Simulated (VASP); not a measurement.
Input of a VASP 6.6.1 run:

Contents of INCAR:

```
SYSTEM = PdSeSF
  PREC = Accurate
  ENCUT = 520
  EDIFF = 1E-6
  ISMEAR = 0
  SIGMA = 0.05
  LREAL = .FALSE.
  LASPH = .TRUE.
  NELM = 150
  ALGO = Normal
  ISIF = 2
  LWAVE = .FALSE.
  LCHARG = .FALSE.
  ISPIN = 2
  MAGMOM = 0 0 0 1
  LORBIT = 11
  LMAXMIX = 4
  LDIPOL = .TRUE.
  IDIPOL = 3
  DIPOL = 0.5 0.5 0.330
  GGA = PE
  IVDW = 12
  NBANDS = 26
```

KPOINTS

```
regular mesh
0
G
  9 9 1
  0 0 0
```

POSCAR

```
PdSeSF
1.0
    3.5949992077      0.0000000000      0.0000000000
   -1.7974996039      3.1133606405      0.0000000000
    0.0000000000      0.0000000000     18.0965890887
Pd S Se F
1 1 1 1
Direct
    0.0000000000      0.0000000000      0.2966523131
    0.3333333333      0.6666666667      0.3645211292
    0.6666666667      0.3333333333      0.2210361290
    1.0000000000      1.0000000000      0.4388699798
```

Potentials or basis: VASP PAW PBE potentials, release 64 (Pd, S, Se, F).

Run with:

```bash
$ cat potpaw_PBE.64/Pd/POTCAR potpaw_PBE.64/S/POTCAR potpaw_PBE.64/Se/POTCAR potpaw_PBE.64/F/POTCAR > POTCAR
$ mpirun -np 1 vasp_std > vasp.out
```

(1) What does it give for the band gap on the k mesh?

(2) Predict the largest force.

(3) Predict the site moments.

(4) What does it give for the net moment?

Results:

(1) none (metal or under the smearing width).

(2) 0.270 eV/Å.

(3) Pd +0.03; S +0.32; Se +0.10; F +0.35 μB.

(4) 1.00 μB per cell.

Cost: the PBE+D3(BJ) single point behind this (4 atoms in its input) needed 95 s (wall time) on one MPI rank of Intel Xeon 6975P-C (Granite Rapids). The host was shared, so the time is rough.
